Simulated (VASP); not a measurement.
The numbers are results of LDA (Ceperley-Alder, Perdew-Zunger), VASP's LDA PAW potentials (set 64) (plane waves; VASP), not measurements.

VASP ran on this input.

File KPOINTS:
```
K-points
0
Gamma
4 4 4
```

**INCAR**
```
! general
SYSTEM =Rb2Te
PREC   =Accurate
ENCUT  =400
LREAL  =.False.
LASPH  =.True.

! electronic loop
EDIFF  =1E-8
NELM   =100
ALGO   =Normal
LMAXMIX=4

! smearing
ISMEAR =0
SIGMA  =0.05

! ions
IBRION =1
NSW    =30
ISIF   =2
EDIFFG =-0.001

! output
LWAVE  =.False.
LCHARG =.False.
```

POSCAR:
```
Rb2Te
1.0
  0.0000000000   4.1413630575   4.1413630575
  4.1413630575   0.0000000000   4.1413630575
  4.1413630575   4.1413630575   0.0000000000
Rb Te
2 1
Cartesian
  2.0706815287   2.0706815287   2.0706815287
  6.2120445862   6.2120445862   6.2120445862
  0.0000000000   0.0000000000   0.0000000000
```

POTCAR, in this order: Rb_sv Te (LDA.64 set). Program: vasp_std.

Output of the run:

File OUTCAR:
```
 ion  position               nearest neighbor table
   1  0.250  0.250  0.250-   3 3.59   3 3.59   3 3.59   3 3.59   2 4.14   2 4.14   2 4.14   2 4.14
                             2 4.14   2 4.14
   2  0.750  0.750  0.750-   3 3.59   3 3.59   3 3.59   3 3.59   1 4.14   1 4.14   1 4.14   1 4.14
                             1 4.14   1 4.14
   3  0.000  0.000  0.000-   2 3.59   2 3.59   2 3.59   1 3.59   2 3.59   1 3.59   1 3.59   1 3.59
  LATTYP: Found a face centered cubic cell.
 ALAT       =     8.2827261150
 Subroutine PRICEL returns:
 Original cell was already a primitive cell.
 Subroutine GETGRP returns: Found 48 space group operations
The static configuration has the point symmetry O_h .
The dynamic configuration has the point symmetry O_h .
 Subroutine INISYM returns: Found 48 space group operations
 Subroutine IBZKPT returns following result:
 Found      8 irreducible k-points:

 Following reciprocal coordinates:
            Coordinates               Weight
  0.000000  0.000000  0.000000      1.000000
  0.250000  0.000000  0.000000      8.000000
  0.500000  0.000000  0.000000      4.000000
  0.250000  0.250000  0.000000      6.000000
  0.500000  0.250000  0.000000     24.000000
 -0.250000  0.250000  0.000000     12.000000
  0.500000  0.500000  0.000000      3.000000
 -0.250000  0.500000  0.250000      6.000000
   k-points           NKPTS =      8   k-points in BZ     NKDIM =      8   number of bands    NBANDS=     16
   number of dos      NEDOS =    301   number of ions     NIONS =      3
   total plane-waves  NPLWV =  64000
   dimension x,y,z NGX =    40 NGY =   40 NGZ =   40
   dimension x,y,z NGXF=    80 NGYF=   80 NGZF=   80
   ions per type =               2   1
   PREC   = accura    normal or accurate (medium, high low for compatibility)
   ISTART =      0    job   : 0-new  1-cont  2-samecut
   ICHARG =      2    charge: 1-file 2-atom 10-const
   ISPIN  =      1    spin polarized calculation?
   LNONCOLLINEAR =      F non collinear calculations
   LSORBIT =      F    spin-orbit coupling
   INIWAV =      1    electr: 0-lowe 1-rand  2-diag
...
```

OSZICAR:
```
       N       E                     dE             d eps       ncg     rms          rms(c)
DAV:   1     0.121499934559E+03    0.12150E+03   -0.85781E+03   256   0.983E+02
DAV:   2    -0.107716759166E+01   -0.12258E+03   -0.12108E+03   344   0.201E+02
DAV:   3    -0.956918822905E+01   -0.84920E+01   -0.84827E+01   400   0.569E+01
DAV:   4    -0.979535009050E+01   -0.22616E+00   -0.22608E+00   392   0.775E+00
DAV:   5    -0.980028968004E+01   -0.49396E-02   -0.49396E-02   392   0.101E+00    0.446E+00
DAV:   6    -0.910051184849E+01    0.69978E+00   -0.14520E+00   256   0.449E+00    0.333E+00
DAV:   7    -0.897741066630E+01    0.12310E+00   -0.10889E+00   280   0.348E+00    0.179E+00
DAV:   8    -0.897914767916E+01   -0.17370E-02   -0.14804E-01   272   0.157E+00    0.468E-01
DAV:   9    -0.897819976184E+01    0.94792E-03   -0.14686E-02   344   0.489E-01    0.178E-01
DAV:  10    -0.897870495864E+01   -0.50520E-03   -0.88006E-04   352   0.127E-01    0.100E-01
DAV:  11    -0.897928016420E+01   -0.57521E-03   -0.56641E-04   256   0.118E-01    0.212E-02
DAV:  12    -0.897928344274E+01   -0.32785E-05   -0.89198E-05   368   0.462E-02    0.819E-03
DAV:  13    -0.897929141164E+01   -0.79689E-05   -0.13799E-05   272   0.164E-02    0.751E-03
DAV:  14    -0.897929130031E+01    0.11132E-06   -0.38718E-06   352   0.830E-03    0.167E-03
DAV:  15    -0.897929129236E+01    0.79538E-08   -0.48836E-07   328   0.289E-03    0.802E-04
DAV:  16    -0.897929129103E+01    0.13340E-08   -0.26601E-08   320   0.728E-04
   1 F= -.89792913E+01 E0= -.89792913E+01  d E =-.897929E+01
```

### OUTCAR
```
------------------------ aborting loop because EDIFF is reached ----------------------------------------
  FORCE on cell =-STRESS in cart. coord.  units (eV):
  Direction    XX          YY          ZZ          XY          YZ          ZX
  --------------------------------------------------------------------------------------
  Total       -0.0516365     -0.0516365     -0.0516365     -0.0000000     -0.0000000      0.0000000
  in kB       -0.5823811     -0.5823811     -0.5823811     -0.0000000     -0.0000000      0.0000000
  external PRESSURE =      -0.5823811 kB  Pullay stress =       0.0000000 kB
  volume of cell :      142.06
      direct lattice vectors                 reciprocal lattice vectors
     0.000000000  4.141363057  4.141363057    -0.120733197  0.120733197  0.120733197
     4.141363057  0.000000000  4.141363057     0.120733197 -0.120733197  0.120733197
     4.141363057  4.141363057  0.000000000     0.120733197  0.120733197 -0.120733197
  FREE ENERGIE OF THE ION-ELECTRON SYSTEM (eV)
  ---------------------------------------------------
  free  energy   TOTEN  =        -8.9792912910 eV

  energy  without entropy=       -8.9792912910  energy(sigma->0) =       -8.97929129

 reached required accuracy - stopping structural energy minimisation
```
(Selected blocks of OUTCAR.)

The structure comes from a computed database's Rb2Te entry (Fm-3m); how it stands against other phases isn't given here. It was relaxed first, which changed the volume by -9 %. The start is the result of an earlier pass.
